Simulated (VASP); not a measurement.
# CoSn: convergence with the SCF threshold and speed settings, part 3 of 4

How sensitive are energy and pressure of CoSn to the SCF threshold and speed settings? The series runs use PBEsol. The start is a computed cell from the Materials Project.

VASP 6.6.1; PBEsol, spin-polarised from a ferromagnetic start; plane waves and PAW (Co, Sn_d).

Still holding for the runs below: The k-mesh is coarse for a metal.

So far. Step 9 (Speed settings: KPAR = 1, NCORE = 1): The series starts at -6.1540 eV an atom and -2.18 GPa, after 15 cycles in 18 s. Step 10 (Speed settings: KPAR = 1, NCORE = 2): Against the first of the series the energy stays within 0.01 meV an atom and the pressure within 0.01 GPa, after 15 cycles in 15 s.

### 11. Speed settings: KPAR = 1, NCORE = 8

Input file INCAR:

```
SYSTEM = CoSn
PREC = Accurate
ENCUT = 400
EDIFF = 1E-06
NELM = 100
ISMEAR = -1
SIGMA = 0.05
LREAL = .FALSE.
ALGO = Normal
GGA = PS
NBANDS = 49
ISPIN = 2
MAGMOM = 2 2 2 0 0 0
LASPH = .TRUE.
LMAXMIX = 4
LORBIT = 11
LWAVE = .FALSE.
LCHARG = .FALSE.
KPAR = 1
NCORE = 8
ISIF = 2
```

Input file POSCAR:

```
CoSn
1.0
    5.2460399276      0.0000000000      0.0000000000
   -2.6230199638      4.5432038466      0.0000000000
    0.0000000000      0.0000000000      4.1875903000
Co Sn
3 3
Direct
    0.0000000000      0.5000000000      0.0000000000
    0.5000000000      0.5000000000      0.0000000000
    0.5000000000      0.0000000000      0.0000000000
    0.6666666700      0.3333333300      0.5000000000
    0.3333333300      0.6666666700      0.5000000000
    0.0000000000      0.0000000000      0.0000000000
```

Input file KPOINTS:

```
Automatic mesh
0
Gamma
5 5 6
0 0 0
```

The projector-augmented-wave data sets are Co and Sn_d (PBE family, release 64).

On the command line:

```bash
> mpirun -np 8 vasp_std
```

What it wrote:

```text
[banner, memory and clock lines left out]
running    8 mpi-ranks, on    1 nodes
[...]
[... a notice as in an earlier step ...]

 [... a notice as in an earlier step ...]

 LDA part: xc-table for (Slater+PW92), standard interpolation
 POSCAR, INCAR and KPOINTS ok, starting setup
[...]
entering main loop
       N       E                     dE             d eps       ncg     rms          rms(c)
DAV:   1     0.639584192601E+03    0.63958E+03   -0.25771E+04  4072   0.192E+03
DAV:   2     0.629073384378E+02   -0.57668E+03   -0.55077E+03  3921   0.500E+02
DAV:   3    -0.343503787663E+02   -0.97258E+02   -0.94314E+02  4113   0.188E+02
DAV:   4    -0.391322961247E+02   -0.47819E+01   -0.47619E+01  4499   0.486E+01
DAV:   5    -0.392732286829E+02   -0.14093E+00   -0.14091E+00  5534   0.736E+00    0.182E+01
DAV:   6    -0.440277583968E+02   -0.47545E+01   -0.32027E+01  4625   0.580E+01    0.229E+01
DAV:   7    -0.370063242364E+02    0.70214E+01   -0.19390E+01  4634   0.443E+01    0.583E+00
DAV:   8    -0.369648076863E+02    0.41517E-01   -0.16345E+00  4798   0.856E+00    0.245E+00
DAV:   9    -0.369469001463E+02    0.17908E-01   -0.26496E-01  4577   0.461E+00    0.121E+00
[... 1 cycle as in an earlier step ...]
DAV:  11    -0.369446943334E+02    0.12034E-02   -0.33905E-03  4616   0.508E-01    0.163E-01
DAV:  12    -0.369445602175E+02    0.13412E-03   -0.53816E-04  4527   0.184E-01    0.673E-02
DAV:  13    -0.369445670746E+02   -0.68571E-05   -0.64808E-05  5291   0.635E-02    0.286E-02
DAV:  14    -0.369445687953E+02   -0.17207E-05   -0.14624E-05  5070   0.297E-02    0.909E-03
DAV:  15    -0.369445698142E+02   -0.10188E-05   -0.30113E-06  3920   0.171E-02    0.380E-03
DAV:  16    -0.369445696669E+02    0.14729E-06   -0.36513E-07  2441   0.478E-03
   1 F= -.36944570E+02 E0= -.36923710E+02  d E =-.417186E-01  mag=     0.0002
```

Elapsed: 18 s, on 8 MPI ranks of AMD EPYC 9R45, shared host; peak memory 0.87 GiB; 2.3 min of CPU time.

OUTCAR, selected parts (step 11):

```text
  Total       -1.4842231     -1.4842231     -1.1043951      0.0000000      0.0000000      0.0000000
  in kB      -23.8260346    -23.8260346    -17.7287061      0.0000000      0.0000000      0.0000000
  external PRESSURE =     -21.7935918 kB  Pullay stress =       0.0000000 kB

  FREE ENERGIE OF THE ION-ELECTRON SYSTEM (eV)
  ---------------------------------------------------
  free  energy   TOTEN  =       -36.9445696669 eV

  energy  without entropy=      -36.9028510599  energy(sigma->0) =      -36.92371036

[... 4 parts as in an earlier step ...]

[... 1 further part left out ...]
[key lines of the parts left out:]
E-fermi :   9.9709
```

Against the first of the series the energy stays within 0.01 meV an atom and the pressure within 0.01 GPa, after 16 cycles in 18 s.

### 12. Speed settings: KPAR = 2, NCORE = 1

Changes to INCAR since step 11:

```diff
@@ -18,4 +18,4 @@
 LCHARG = .FALSE.
-KPAR = 1
-NCORE = 8
+KPAR = 2
+NCORE = 1
 ISIF = 2
```

POSCAR is that of step 11.

KPOINTS is that of step 11.

On the command line:

```bash
> mpirun -np 8 vasp_std
```

What it wrote:

```text
[banner, memory and clock lines left out]
running    8 mpi-ranks, on    1 nodes
[...]
[... a notice as in an earlier step ...]

 [... a notice as in an earlier step ...]

 LDA part: xc-table for (Slater+PW92), standard interpolation
 [... a notice as in an earlier step ...]

 POSCAR, INCAR and KPOINTS ok, starting setup
[...]
entering main loop
       N       E                     dE             d eps       ncg     rms          rms(c)
DAV:   1     0.634944064435E+03    0.63494E+03   -0.25022E+04  4332   0.181E+03
DAV:   2     0.646015711223E+02   -0.57034E+03   -0.54073E+03  4160   0.472E+02
DAV:   3    -0.341004862623E+02   -0.98702E+02   -0.95367E+02  4288   0.178E+02
DAV:   4    -0.391271122787E+02   -0.50266E+01   -0.50019E+01  4772   0.466E+01
[...]
DAV:  13    -0.369445670025E+02   -0.67432E-05   -0.53545E-05  5544   0.567E-02    0.271E-02
DAV:  14    -0.369445689292E+02   -0.19267E-05   -0.13687E-05  5320   0.275E-02    0.861E-03
DAV:  15    -0.369445698284E+02   -0.89924E-06   -0.27749E-06  4096   0.153E-02
   1 F= -.36944570E+02 E0= -.36923715E+02  d E =-.417105E-01  mag=     0.0003
```

The job ended after 16 s (8 MPI ranks; peak memory 1.2 GiB; 2 min of CPU time).

From OUTCAR (step 12):

```text
  Total       -1.4878863     -1.4878863     -1.1080922      0.0000000      0.0000000      0.0000000
  in kB      -23.8848395    -23.8848395    -17.7880553      0.0000000      0.0000000      0.0000000
  external PRESSURE =     -21.8525781 kB  Pullay stress =       0.0000000 kB

 POSITION                                       TOTAL-FORCE (eV/Angst)
 -----------------------------------------------------------------------------------
     -1.31151      2.27160      0.00000         0.000000      0.000000     -0.000000
      1.31151      2.27160      0.00000         0.000000      0.000000     -0.000000
      2.62302      0.00000      0.00000         0.000000      0.000000     -0.000000
      2.62302      1.51440      2.09380        -0.000000      0.000000      0.000000
     -0.00000      3.02880      2.09380         0.000000     -0.000000     -0.000000
      0.00000      0.00000      0.00000         0.000000      0.000000     -0.000000
 -----------------------------------------------------------------------------------
    total drift:                                0.000000      0.000000      0.000000

  FREE ENERGIE OF THE ION-ELECTRON SYSTEM (eV)
  ---------------------------------------------------
  free  energy   TOTEN  =       -36.9445698284 eV

  energy  without entropy=      -36.9028593510  energy(sigma->0) =      -36.92371459

[... 3 parts as in an earlier step ...]

[... 1 further part left out ...]
[key lines of the parts left out:]
E-fermi :   9.9709
```

Against the first of the series the energy stays within 0.01 meV an atom and the pressure within 0.01 GPa, after 15 cycles in 16 s.

### 13. Speed settings: KPAR = 2, NCORE = 4

Changes to INCAR since step 12:

```diff
@@ -19,3 +19,3 @@
 KPAR = 2
-NCORE = 1
+NCORE = 4
 ISIF = 2
```

POSCAR is that of step 12.

KPOINTS is that of step 12.

On the command line:

```bash
> mpirun -np 8 vasp_std
```

What it wrote:

```text
[banner, memory and clock lines left out]
running    8 mpi-ranks, on    1 nodes
[...]
[... a notice as in an earlier step ...]

 LDA part: xc-table for (Slater+PW92), standard interpolation
 POSCAR, INCAR and KPOINTS ok, starting setup
[...]
entering main loop
       N       E                     dE             d eps       ncg     rms          rms(c)
DAV:   1     0.639584192599E+03    0.63958E+03   -0.25771E+04  4072   0.192E+03
DAV:   2     0.629073384373E+02   -0.57668E+03   -0.55077E+03  3921   0.500E+02
DAV:   3    -0.343503787656E+02   -0.97258E+02   -0.94314E+02  4113   0.188E+02
DAV:   4    -0.391322961241E+02   -0.47819E+01   -0.47619E+01  4499   0.486E+01
[...]
DAV:  14    -0.369445687959E+02   -0.17224E-05   -0.14624E-05  5070   0.297E-02    0.909E-03
DAV:  15    -0.369445698154E+02   -0.10195E-05   -0.30113E-06  3920   0.171E-02    0.380E-03
DAV:  16    -0.369445696673E+02    0.14816E-06   -0.36513E-07  2441   0.478E-03
   1 F= -.36944570E+02 E0= -.36923710E+02  d E =-.417186E-01  mag=     0.0002
```

The job ended after 14 s (8 MPI ranks; peak memory 1.1 GiB; 1.8 min of CPU time).

Parts of OUTCAR (step 13):

```text
  Total       -1.4842231     -1.4842231     -1.1043950      0.0000000     -0.0000000     -0.0000000
  in kB      -23.8260344    -23.8260344    -17.7287056      0.0000000     -0.0000000     -0.0000000
  external PRESSURE =     -21.7935915 kB  Pullay stress =       0.0000000 kB

 POSITION                                       TOTAL-FORCE (eV/Angst)
 -----------------------------------------------------------------------------------
     -1.31151      2.27160      0.00000        -0.000000      0.000000      0.000000
      1.31151      2.27160      0.00000        -0.000000      0.000000      0.000000
      2.62302      0.00000      0.00000        -0.000000      0.000000      0.000000
      2.62302      1.51440      2.09380         0.000000      0.000000     -0.000000
     -0.00000      3.02880      2.09380         0.000000     -0.000000      0.000000
      0.00000      0.00000      0.00000        -0.000000      0.000000      0.000000
 -----------------------------------------------------------------------------------
    total drift:                                0.000000      0.000000      0.000000

  FREE ENERGIE OF THE ION-ELECTRON SYSTEM (eV)
  ---------------------------------------------------
  free  energy   TOTEN  =       -36.9445696673 eV

  energy  without entropy=      -36.9028510603  energy(sigma->0) =      -36.92371036

[... 3 parts as in an earlier step ...]

[... 1 further part left out ...]
[key lines of the parts left out:]
E-fermi :   9.9709
```

Against the first of the series the energy stays within 0.01 meV an atom and the pressure within 0.01 GPa, after 16 cycles in 14 s.

### 14. Speed settings: KPAR = 8, NCORE = 1

Changes to INCAR since step 13:

```diff
@@ -18,4 +18,4 @@
 LCHARG = .FALSE.
-KPAR = 2
-NCORE = 4
+KPAR = 8
+NCORE = 1
 ISIF = 2
```

POSCAR is that of step 13.

KPOINTS is that of step 13.

On the command line:

```bash
> mpirun -np 8 vasp_std
```

What it wrote:

```text
[... set-up lines as in an earlier step ...]
 entering main loop
       N       E                     dE             d eps       ncg     rms          rms(c)
[... 16 cycles as in an earlier step ...]
   1 F= -.36944570E+02 E0= -.36923710E+02  d E =-.417186E-01  mag=     0.0002
```

It took 19 s on 8 MPI ranks; peak memory 2.2 GiB.

OUTCAR, selected parts (step 14):

```text
[... 7 parts as in an earlier step ...]

[... 1 further part left out ...]
[key lines of the parts left out:]
E-fermi :   9.9709
```

Against the first of the series the energy stays within 0.01 meV an atom and the pressure within 0.01 GPa, after 16 cycles in 19 s.

### 15. Speed settings: LREAL = Auto

Changes to INCAR since step 14:

```diff
@@ -7,3 +7,3 @@
 SIGMA = 0.05
-LREAL = .FALSE.
+LREAL = Auto
 ALGO = Normal
@@ -19,3 +19,2 @@
 KPAR = 8
-NCORE = 1
 ISIF = 2
```

POSCAR is that of step 14.

KPOINTS is that of step 14.

On the command line:

```bash
> mpirun -np 8 vasp_std
```

What it wrote:

```text
[banner, memory and clock lines left out]
running    8 mpi-ranks, on    1 nodes
[...]
[... a notice as in an earlier step ...]

|                                                                             |
|               ----> ADVICE to this user running VASP <----                  |
|                                                                             |
|     You have a (more or less) 'small supercell' and for smaller cells       |
|     it is recommended to use the reciprocal-space projection scheme!        |
|     The real-space optimization is not efficient for small cells and it     |
|     is also less accurate ...                                               |
|     Therefore, set LREAL=.FALSE. in the INCAR file.                         |
|                                                                             |

 [... a notice as in an earlier step ...]

 LDA part: xc-table for (Slater+PW92), standard interpolation
 POSCAR, INCAR and KPOINTS ok, starting setup
[...]
entering main loop
       N       E                     dE             d eps       ncg     rms          rms(c)
DAV:   1     0.639581999152E+03    0.63958E+03   -0.25771E+04  4072   0.192E+03
DAV:   2     0.629066947854E+02   -0.57668E+03   -0.55077E+03  3921   0.500E+02
DAV:   3    -0.343502297257E+02   -0.97257E+02   -0.94313E+02  4113   0.188E+02
DAV:   4    -0.391322455273E+02   -0.47820E+01   -0.47620E+01  4499   0.486E+01
[...]
DAV:  14    -0.369448243436E+02   -0.17250E-05   -0.14646E-05  5078   0.297E-02    0.909E-03
DAV:  15    -0.369448253626E+02   -0.10190E-05   -0.29997E-06  3912   0.171E-02    0.380E-03
DAV:  16    -0.369448252146E+02    0.14804E-06   -0.36708E-07  2441   0.479E-03
   1 F= -.36944825E+02 E0= -.36923965E+02  d E =-.417208E-01  mag=     0.0002
```

Run time: 31 s. Hardware: 8 MPI ranks; peak memory 2.2 GiB.

Parts of OUTCAR (step 15):

```text
  Total       -1.4888129     -1.4888129     -1.1066978      0.0000000      0.0000000      0.0000000
  in kB      -23.8997135    -23.8997135    -17.7656717      0.0000000      0.0000000      0.0000000
  external PRESSURE =     -21.8550329 kB  Pullay stress =       0.0000000 kB

 POSITION                                       TOTAL-FORCE (eV/Angst)
 -----------------------------------------------------------------------------------
     -1.31151      2.27160      0.00000        -0.000000      0.000000     -0.000000
      1.31151      2.27160      0.00000        -0.000000      0.000000     -0.000000
      2.62302      0.00000      0.00000        -0.000000      0.000000     -0.000000
      2.62302      1.51440      2.09380         0.000000     -0.000000      0.000000
     -0.00000      3.02880      2.09380        -0.000000      0.000000     -0.000000
      0.00000      0.00000      0.00000        -0.000000      0.000000     -0.000000
 -----------------------------------------------------------------------------------
    total drift:                                0.000000      0.000000      0.000000

  FREE ENERGIE OF THE ION-ELECTRON SYSTEM (eV)
  ---------------------------------------------------
  free  energy   TOTEN  =       -36.9448252146 eV

  energy  without entropy=      -36.9031044132  energy(sigma->0) =      -36.92396481

[... 3 parts as in an earlier step ...]

[... 1 further part left out ...]
[key lines of the parts left out:]
E-fermi :   9.9710
```

Against the first of the series the energy moves by -0.04 meV an atom while the pressure stays within 0.01 GPa, after 16 cycles in 31 s.

### 16. Speed settings: NSIM = 1

Changes to INCAR since step 15:

```diff
@@ -7,3 +7,3 @@
 SIGMA = 0.05
-LREAL = Auto
+LREAL = .FALSE.
 ALGO = Normal
@@ -20 +20,2 @@
 ISIF = 2
+NSIM = 1
```

POSCAR is that of step 15.

KPOINTS is that of step 15.

On the command line:

```bash
> mpirun -np 8 vasp_std
```

What it wrote:

```text
[... set-up lines as in an earlier step ...]
 entering main loop
       N       E                     dE             d eps       ncg     rms          rms(c)
DAV:   1     0.745549441977E+03    0.74555E+03   -0.22775E+04  4059   0.192E+03
DAV:   2     0.120928578302E+03   -0.62462E+03   -0.59346E+03  3922   0.537E+02
DAV:   3    -0.247998651409E+02   -0.14573E+03   -0.13420E+03  3949   0.225E+02
DAV:   4    -0.388081098631E+02   -0.14008E+02   -0.13563E+02  4290   0.787E+01
[...]
DAV:  14    -0.369445681196E+02   -0.17808E-05   -0.16783E-05  4682   0.327E-02    0.106E-02
DAV:  15    -0.369445696850E+02   -0.15655E-05   -0.43729E-06  3561   0.185E-02    0.417E-03
DAV:  16    -0.369445696896E+02   -0.45966E-08   -0.42193E-07  2273   0.560E-03
   1 F= -.36944570E+02 E0= -.36923711E+02  d E =-.417177E-01  mag=     0.0003
```

Run time: 19 s. Hardware: 8 MPI ranks; peak memory 2.2 GiB.

Parts of OUTCAR (step 16):

```text
  Total       -1.4843684     -1.4843684     -1.1040803      0.0000000     -0.0000000      0.0000000
  in kB      -23.8283673    -23.8283673    -17.7236525      0.0000000     -0.0000000      0.0000000
  external PRESSURE =     -21.7934624 kB  Pullay stress =       0.0000000 kB

  FREE ENERGIE OF THE ION-ELECTRON SYSTEM (eV)
  ---------------------------------------------------
  free  energy   TOTEN  =       -36.9445696896 eV

  energy  without entropy=      -36.9028519577  energy(sigma->0) =      -36.92371082

 magnetization (x)
# of ion       s       p       d       tot
------------------------------------------
    1        0.000   0.000   0.000   0.000
    2        0.000   0.000   0.000   0.000
    3        0.000   0.000   0.000   0.000
    4       -0.000  -0.000   0.000  -0.000
    5       -0.000  -0.000   0.000  -0.000
    6       -0.000  -0.000  -0.000  -0.000
--------------------------------------------------
tot          0.000  -0.000   0.001   0.000

[... 3 parts as in an earlier step ...]

[... 1 further part left out ...]
[key lines of the parts left out:]
E-fermi :   9.9709
```

Against the first of the series the energy stays within 0.01 meV an atom and the pressure within 0.01 GPa, after 16 cycles in 19 s.

### 17. Speed settings: NSIM = 8

Changes to INCAR since step 16:

```diff
@@ -20,2 +20,2 @@
 ISIF = 2
-NSIM = 1
+NSIM = 8
```

POSCAR is that of step 16.

KPOINTS is that of step 16.

On the command line:

```bash
> mpirun -np 8 vasp_std
```

What it wrote:

```text
[... set-up lines as in an earlier step ...]
 entering main loop
       N       E                     dE             d eps       ncg     rms          rms(c)
DAV:   1     0.499992138104E+03    0.49999E+03   -0.28076E+04  3952   0.192E+03
DAV:   2     0.104034259192E+02   -0.48959E+03   -0.47295E+03  3936   0.415E+02
DAV:   3    -0.378723039926E+02   -0.48276E+02   -0.47668E+02  4776   0.136E+02
DAV:   4    -0.392242313591E+02   -0.13519E+01   -0.13513E+01  4633   0.249E+01
[...]
DAV:  13    -0.369445676229E+02   -0.64320E-05   -0.56374E-05  5437   0.742E-02    0.268E-02
DAV:  14    -0.369445693856E+02   -0.17627E-05   -0.14919E-05  5049   0.296E-02    0.805E-03
DAV:  15    -0.369445698048E+02   -0.41916E-06   -0.19577E-06  3820   0.166E-02
   1 F= -.36944570E+02 E0= -.36923714E+02  d E =-.417110E-01  mag=     0.0002
```

Run time: 20 s. Hardware: 8 MPI ranks; peak memory 2.2 GiB; 2.6 min of CPU time.

OUTCAR, selected parts (step 17):

```text
  Total       -1.4865185     -1.4865185     -1.1065563      0.0000000      0.0000000      0.0000000
  in kB      -23.8628830    -23.8628830    -17.7634006      0.0000000      0.0000000      0.0000000
  external PRESSURE =     -21.8297222 kB  Pullay stress =       0.0000000 kB

  FREE ENERGIE OF THE ION-ELECTRON SYSTEM (eV)
  ---------------------------------------------------
  free  energy   TOTEN  =       -36.9445698048 eV

  energy  without entropy=      -36.9028588028  energy(sigma->0) =      -36.92371430

 magnetization (x)
# of ion       s       p       d       tot
------------------------------------------
    1       -0.000  -0.000  -0.000  -0.000
    2       -0.000  -0.000  -0.000  -0.000
    3       -0.000  -0.000  -0.000  -0.000
    4       -0.000  -0.000  -0.000  -0.000
    5       -0.000  -0.000  -0.000  -0.000
    6       -0.000  -0.000  -0.000  -0.000
--------------------------------------------------
tot         -0.000  -0.000  -0.000  -0.000

[... 3 parts as in an earlier step ...]

[... 1 further part left out ...]
[key lines of the parts left out:]
E-fermi :   9.9709
```

Against the first of the series the energy stays within 0.01 meV an atom and the pressure within 0.01 GPa, after 15 cycles in 20 s.

(Part 3 of 4 ends here.)

[Lines on the potential files, build, host, timing and source positions are cut from VASP's logs without a mark.]

[Logs are printed without paths, hosts, clocks, repeated set-up lines and the standing remarks that a program may print on its own settings, such as how far it seeks lower states.]

[Hosts, paths, dates, database ids (printed as entryN), source tags and the programs' standing remarks are cut or masked in the printed files.]

[A measured line is paired with the nearest computed mode of its activity, which favours agreement.]

[In band tables of VASP the shares of atoms and orbitals are scaled to a sum of 1 inside the atoms' spheres.]
